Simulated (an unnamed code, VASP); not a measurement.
# Cross-check of Zr3H2N2O2 between VASP and the unnamed code, part 2 of 2

Wanted: the spread between two codes on one cell, functional and k mesh. The structure shown is the start of the unnamed-code relaxation below; VASP solves that cell, so the two are compared at the walk's first step.

VASP 6.6.1 and the unnamed code.

So far: The starting structure; the unnamed code: relaxation, PBE.

### Step 3. VASP: single point, PBE, start cell

Level of this step: PBE; plane waves and PAW (H, O, Zr_sv, N) (VASP).

The same cell, functional, mesh and smearing now go to VASP, with its own data sets.

Lines of VASP's logs that name or quote its potential files are left out.

Input file INCAR:

```
SYSTEM = Zr3H2N2O2
PREC = Accurate
ENCUT = 520
EDIFF = 1E-06
NELM = 120
ISMEAR = -1
SIGMA = 0.05
LREAL = .FALSE.
ALGO = Normal
GGA = PE
NBANDS = 39
LASPH = .TRUE.
LORBIT = 11
LWAVE = .FALSE.
LCHARG = .FALSE.
ISIF = 2
GGA_COMPAT = .FALSE.
KPAR = 2
```

Input file POSCAR:

```
Zr3H2N2O2
1.0
    3.3000000000      0.0000000000      0.0000000000
   -1.6500000000      2.8578840000      0.0000000000
    0.0000000000      0.0000000000     24.2600000000
H O Zr N
2 2 3 2
Direct
    0.6666666667      0.3333333333      0.6908491344
    0.6666666667      0.3333333333      0.3091508656
    0.6666666667      0.3333333333      0.6504534213
    0.6666666667      0.3333333333      0.3495465787
    0.3333333333      0.6666666667      0.5989282770
    0.6666666667      0.3333333333      0.5000000000
    0.0000000000      0.0000000000      0.4010717230
    0.0000000000      0.0000000000      0.5494641385
    0.3333333333      0.6666666667      0.4505358615
```

Input file KPOINTS:

```
Automatic mesh
0
Gamma
12 12 1
0 0 0
```

The projector-augmented-wave data sets are H, O, Zr_sv and N (PBE family, release 64).

Command:

```bash
$ mpirun -np 2 vasp_std
```

Numbers of over 12 decimals in the logs are rounded to 6 here.

Log:

```text
[banner, memory and clock lines left out]
running    2 mpi-ranks, on    1 nodes
 distrk:  each k-point on    1 cores,    2 groups
 distr:  one band on    1 cores,    1 groups

 POSCAR found type information on POSCAR H O ZrN
 POSCAR found :  4 types and       9 ions
 LDA part: xc-table for (Slater+PW92), standard interpolation
 POSCAR, INCAR and KPOINTS ok, starting setup
 FFT: planning ... GRIDC
 FFT: planning ... GRID_SOFT
 FFT: planning ... GRID
 WAVECAR not read
 entering main loop
       N       E                     dE             d eps       ncg     rms          rms(c)
DAV:   1     0.616429307045E+03    0.61643E+03   -0.31271E+04  1666   0.138E+03
DAV:   2    -0.228794674446E+02   -0.63931E+03   -0.62564E+03  1832   0.403E+02
DAV:   3    -0.815156373556E+02   -0.58636E+02   -0.57957E+02  2085   0.111E+02
DAV:   4    -0.864315793787E+02   -0.49159E+01   -0.49024E+01  2668   0.283E+01
DAV:   5    -0.866239881694E+02   -0.19241E+00   -0.19235E+00  2117   0.437E+00    0.396E+01
DAV:   6    -0.737625018167E+02    0.12861E+02   -0.73315E+01  1966   0.413E+01    0.168E+01
DAV:   7    -0.734141365862E+02    0.34837E+00   -0.92007E+00  2062   0.141E+01    0.904E+00
DAV:   8    -0.733680216628E+02    0.46115E-01   -0.33401E+00  1837   0.102E+01    0.184E+00
DAV:   9    -0.731502093624E+02    0.21781E+00   -0.10212E+00  2006   0.455E+00    0.815E-01
DAV:  10    -0.731459125849E+02    0.42968E-02   -0.85838E-02  2060   0.138E+00    0.595E-01
DAV:  11    -0.731488756992E+02   -0.29631E-02   -0.13645E-02  2174   0.681E-01    0.256E-01
DAV:  12    -0.731462579092E+02    0.26178E-02   -0.10912E-02  1877   0.582E-01    0.916E-02
DAV:  13    -0.731456644581E+02    0.59345E-03   -0.12182E-03  1895   0.213E-01    0.361E-02
DAV:  14    -0.731455964049E+02    0.68053E-04   -0.12742E-04  2109   0.475E-02    0.156E-02
DAV:  15    -0.731456086183E+02   -0.12213E-04   -0.13219E-04  1914   0.422E-02    0.250E-02
DAV:  16    -0.731456193812E+02   -0.10763E-04   -0.18722E-04  1745   0.583E-02    0.798E-03
DAV:  17    -0.731456655775E+02   -0.46196E-04   -0.66710E-05  1745   0.214E-02    0.379E-03
DAV:  18    -0.731456846099E+02   -0.19032E-04   -0.11656E-05  1428   0.601E-03    0.182E-03
DAV:  19    -0.731456892721E+02   -0.46621E-05   -0.16663E-06  1285   0.462E-03    0.139E-03
DAV:  20    -0.731456930474E+02   -0.37754E-05   -0.87516E-07  1277   0.307E-03    0.839E-04
DAV:  21    -0.731456983763E+02   -0.53289E-05   -0.21112E-06  1279   0.187E-03    0.646E-04
DAV:  22    -0.731456989575E+02   -0.58113E-06   -0.31835E-07  1240   0.122E-03
   1 F= -.73145699E+02 E0= -.73133568E+02  d E =-.242617E-01
```

Hardware: 2 MPI ranks of Intel Xeon 6975P-C (Granite Rapids), shared host.

Parts of OUTCAR (step 3):

```text
ion  position               nearest neighbor table
   1  0.667  0.333  0.691-   3 0.98
   2  0.667  0.333  0.309-   4 0.98
   3  0.667  0.333  0.650-   1 0.98   5 2.28   5 2.28   5 2.28
   4  0.667  0.333  0.350-   2 0.98   7 2.28   7 2.28   7 2.28
   5  0.333  0.667  0.599-   8 2.25   8 2.25   8 2.25   3 2.28   3 2.28   3 2.28   6 3.06   6 3.06
                             6 3.06
   6  0.667  0.333  0.500-   9 2.25   8 2.25   8 2.25   9 2.25   9 2.25   8 2.25   5 3.06   7 3.06
                             7 3.06   5 3.06   5 3.06   7 3.06
   7  0.000  0.000  0.401-   9 2.25   9 2.25   9 2.25   4 2.28   4 2.28   4 2.28   6 3.06   6 3.06
                             6 3.06
   8  0.000  0.000  0.549-   5 2.25   6 2.25   6 2.25   5 2.25   6 2.25   5 2.25
   9  0.333  0.667  0.451-   7 2.25   6 2.25   7 2.25   6 2.25   6 2.25   7 2.25

  LATTYP: Found a hexagonal cell.
 ALAT       =     3.3000000000
 C/A-ratio  =     7.3515151515

 Subroutine GETGRP returns: Found 12 space group operations
 (whereof  6 operations were pure point group operations)

The static configuration has the point symmetry C_3v.
 The point group associated with its full space group is D_3d.

 Found     19 irreducible k-points:

   k-points           NKPTS =     19   k-points in BZ     NKDIM =     19   number of bands    NBANDS=     39

   dimension x,y,z NGX =    28 NGY =   28 NGZ =  180
   dimension x,y,z NGXF=    56 NGYF=   56 NGZF=  360

   ENCUT  =  520.0 eV  38.22 Ry    6.18 a.u.   6.14  6.14 45.11*2*pi/ulx,y,z

   NELECT =      60.0000    total number of electrons

 k-points in reciprocal lattice and weights: Automatic mesh
   0.00000000  0.00000000  0.00000000       0.007
   0.08333333  0.00000000  0.00000000       0.042
   0.16666667  0.00000000  0.00000000       0.042
   0.25000000  0.00000000  0.00000000       0.042
   0.33333333  0.00000000  0.00000000       0.042
   0.41666667  0.00000000  0.00000000       0.042
   0.50000000  0.00000000  0.00000000       0.021
   0.08333333  0.08333333  0.00000000       0.042
   0.16666667  0.08333333  0.00000000       0.083
[...]
0.33333333  0.25000000  0.00000000       0.083
   0.33333333  0.33333333  0.00000000       0.014

 average (electrostatic) potential at core
       1 -39.6938       2 -39.6938       3 -75.7868       4 -75.7868       5 -81.9849
       6 -81.2472       7 -81.9849       8 -67.0169       9 -67.0169

 E-fermi :   2.7397

 k-point     1 :       0.0000    0.0000    0.0000
  band No.  band energies     occupation
    ...
     28      -1.2001      2.00000
     29       2.0505      2.00000
     30       2.0505      2.00000
     31       2.4345      1.99553
     32       2.4976      1.98434
     33       2.9563      0.02591
     34       3.0969      0.00158
     35       3.4573      0.00000
     36       3.4573      0.00000
     37       4.3895      0.00000
    ...

 k-point     2 :       0.0833    0.0000    0.0000
  band No.  band energies     occupation
    ...
     28      -1.3092      2.00000
     29       1.8038      2.00000
     30       2.2356      1.99992
     31       2.5697      1.93539
     32       2.5824      1.91743
     33       2.8543      0.18349
     34       3.2830      0.00004
     35       3.3883      0.00000
     36       3.5878      0.00000
     37       4.8310      0.00000
    ...

 k-point     3 :       0.1667    0.0000    0.0000
  band No.  band energies     occupation
    ...
     27      -1.5202      2.00000
     28      -1.4752      2.00000
     29       1.2294      2.00000
     30       2.5980      1.88896
     31       2.7154      1.23770
     32       2.8757      0.12355
     33       3.0472      0.00425
     34       3.2818      0.00004
     35       3.7828      0.00000
     36       3.9478      0.00000
    ...

  Total        1.9197979      1.9197982      8.7885423      0.0000000      0.0000000      0.0000000
  in kB       13.4436368     13.4436384     61.5429195      0.0000000      0.0000000      0.0000000
  external PRESSURE =      29.4767316 kB  Pullay stress =       0.0000000 kB

  energy-cutoff  :      520.00
  volume of cell :      228.80
      direct lattice vectors                 reciprocal lattice vectors
     3.300000000  0.000000000  0.000000000     0.303030303  0.174954617  0.000000000
    -1.650000000  2.857884000  0.000000000     0.000000000  0.349909234  0.000000000
     0.000000000  0.000000000 24.260000000     0.000000000  0.000000000  0.041220115

 POSITION                                       TOTAL-FORCE (eV/Angst)
 -----------------------------------------------------------------------------------
      1.65000      0.95263     16.76000        -0.000000     -0.000000      0.111368
      1.65000      0.95263      7.50000         0.000000     -0.000000     -0.111368
      1.65000      0.95263     15.78000         0.000000     -0.000000      0.827203
      1.65000      0.95263      8.48000        -0.000000      0.000000     -0.827203
     -0.00000      1.90526     14.53000        -0.000000      0.000000     -0.242795
      1.65000      0.95263     12.13000         0.000000     -0.000000      0.000000
      0.00000      0.00000      9.73000         0.000000      0.000000      0.242795
      0.00000      0.00000     13.33000         0.000000     -0.000000      1.258776
     -0.00000      1.90526     10.93000         0.000000     -0.000000     -1.258776
 -----------------------------------------------------------------------------------
    total drift:                                0.000000     -0.000000      0.000010

  FREE ENERGIE OF THE ION-ELECTRON SYSTEM (eV)
  ---------------------------------------------------
  free  energy   TOTEN  =       -73.1456989575 eV

  energy  without entropy=      -73.1214372292  energy(sigma->0) =      -73.13356809

 total charge
# of ion       s       p       d       tot
------------------------------------------
    1        0.605   0.119   0.000   0.724
    2        0.605   0.119   0.000   0.724
    3        1.554   3.583   0.000   5.137
    4        1.554   3.583   0.000   5.137
    5        2.155   6.015   1.693   9.863
    6        2.169   6.042   1.777   9.988
    7        2.155   6.015   1.693   9.863
    8        1.246   2.499   0.000   3.745
    9        1.246   2.499   0.000   3.745
--------------------------------------------------
tot         13.288  30.475   5.164  48.927

[... 3 further parts left out ...]
```

### Step 4. Comparison

Known differences besides the potentials themselves: the cutoff is 420 eV in the unnamed code and 520 eV in VASP. Total energies have different zeros and are not compared.

Forces (eV/Å; atoms numbered as in POSCAR):

| atom | unnamed code x, y, z | VASP x, y, z |
| --- | --- | --- |
| H1 | 0.000, 0.000, 0.015 | 0.000, 0.000, 0.111 |
| H2 | 0.000, 0.000, -0.015 | 0.000, 0.000, -0.111 |
| O3 | 0.000, 0.000, 0.907 | 0.000, 0.000, 0.827 |
| O4 | 0.000, 0.000, -0.907 | 0.000, 0.000, -0.827 |
| Zr5 | 0.000, 0.000, -0.252 | 0.000, 0.000, -0.243 |
| Zr6 | 0.000, 0.000, 0.000 | 0.000, 0.000, 0.000 |
| Zr7 | 0.000, 0.000, 0.252 | 0.000, 0.000, 0.243 |
| N8 | 0.000, 0.000, 1.258 | 0.000, 0.000, 1.259 |
| N9 | 0.000, 0.000, -1.258 | 0.000, 0.000, -1.259 |

The forces differ by 34 meV/Å r.m.s., which is 8.2 % of the r.m.s. force of 0.416 eV/Å (both taken over all components). Where the cell holds vacuum, a pressure given here is an average over it and none of the material.

### Step 5. Results

| Item | Value |
| --- | --- |
| r.m.s. force difference (single point, PBE, start cell) | 8.2 % of the r.m.s. force |

In words: The r.m.s. force difference is 8.2 % of the r.m.s. force (single point, PBE, start cell), beyond the 3 % picked in this series as the mark of a large difference. What causes the difference of the single point, PBE, start cell pair stays open here. How closely two codes agree says nothing of how well the functional describes the real material.

[Lines on the potential files, build, host, timing and source positions are cut from VASP's logs without a mark.]

[Logs are printed without paths, hosts, clocks, repeated set-up lines and the standing remarks that a program may print on its own settings, such as how far it seeks lower states.]

[Hosts, paths, dates, database ids (printed as entryN), source tags and the programs' standing remarks are cut or masked in the printed files.]

[VASP runs that did not converge can be left out without a line of their own.]
